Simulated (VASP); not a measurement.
All values below come from LDA (Ceperley-Alder, Perdew-Zunger), VASP's LDA PAW potentials (set 64) (plane waves; VASP).

Input for VASP

INCAR:
```
! general
SYSTEM  =  MgO
PREC    =  Accurate
ENCUT   =  520   ! plane-wave cut-off (eV)
LREAL   =  .FALSE.
LASPH   =  .TRUE.   ! aspherical one-centre terms

! electronic loop
EDIFF   =  1E-6   ! SCF stop (eV)
NELM    =  100   ! most electronic steps
ALGO    =  Normal   ! blocked Davidson

! smearing
ISMEAR  =  0   ! Gaussian
SIGMA   =  0.05   ! width (eV)

! ions
IBRION  =  2   ! conjugate gradients
NSW     =  60   ! most ionic steps
ISIF    =  3
EDIFFG  =  -0.01

! output
LWAVE   =  .FALSE.
LCHARG  =  .FALSE.
```

**POSCAR**
```
MgO
1
   -0.0000000000     2.0727971973     2.0727971973
    2.0727971973    -0.0000000000     2.0727971973
    2.0727971973     2.0727971973    -0.0000000000
Mg O
1 1
Direct
  0.0000000000   0.0000000000   0.0000000000
  0.5000000000   0.5000000000   0.5000000000
```

KPOINTS:
```
Automatic mesh
0
G
  10 10 10
0 0 0
```

POTCAR, in this order: Mg O (LDA.64 set). Program: vasp_std.

The run wrote:

### OSZICAR
```
       N       E                     dE             d eps       ncg     rms          rms(c)
DAV:   1     0.945364006829E+01    0.94536E+01   -0.48946E+03   872   0.892E+02
DAV:   2    -0.147242930873E+02   -0.24178E+02   -0.23773E+02   920   0.137E+02
DAV:   3    -0.150323420488E+02   -0.30805E+00   -0.30805E+00   904   0.169E+01
DAV:   4    -0.150327614881E+02   -0.41944E-03   -0.41944E-03  1120   0.632E-01
DAV:   5    -0.150327616008E+02   -0.11265E-06   -0.11265E-06   928   0.737E-03    0.710E+00
DAV:   6    -0.135091356265E+02    0.15236E+01   -0.97861E+00   752   0.221E+01    0.223E+00
DAV:   7    -0.134689980888E+02    0.40138E-01   -0.44866E-02   768   0.258E+00    0.125E+00
DAV:   8    -0.134455833359E+02    0.23415E-01   -0.23629E-02   752   0.209E+00    0.131E-01
DAV:   9    -0.134455053366E+02    0.77999E-04   -0.16112E-04  1152   0.132E-01    0.797E-02
DAV:  10    -0.134454818419E+02    0.23495E-04   -0.37368E-05   776   0.764E-02    0.741E-03
DAV:  11    -0.134454810847E+02    0.75719E-06   -0.30969E-06   704   0.115E-02
   1 F= -.13445481E+02 E0= -.13445481E+02  d E =-.134455E+02
```

**OUTCAR**
```
------------------------ aborting loop because EDIFF is reached ----------------------------------------
  FORCE on cell =-STRESS in cart. coord.  units (eV):
  Direction    XX          YY          ZZ          XY          YZ          ZX
  --------------------------------------------------------------------------------------
  Total        0.0084030      0.0084030      0.0084030      0.0000000     -0.0000000     -0.0000000
  in kB        0.7558678      0.7558678      0.7558678      0.0000000     -0.0000000     -0.0000000
  external PRESSURE =       0.7558678 kB  Pullay stress =       0.0000000 kB
  volume of cell :       17.81
      direct lattice vectors                 reciprocal lattice vectors
     0.000000000  2.072797197  2.072797197    -0.241219932  0.241219932  0.241219932
     2.072797197  0.000000000  2.072797197     0.241219932 -0.241219932  0.241219932
     2.072797197  2.072797197  0.000000000     0.241219932  0.241219932 -0.241219932
  FREE ENERGIE OF THE ION-ELECTRON SYSTEM (eV)
  ---------------------------------------------------
  free  energy   TOTEN  =       -13.4454810847 eV

  energy  without entropy=      -13.4454810847  energy(sigma->0) =      -13.44548108

 reached required accuracy - stopping structural energy minimisation
```
(Selected blocks of OUTCAR.)

The compound is MgO in the rock salt structure. It was relaxed first. The start is the result of an earlier pass.
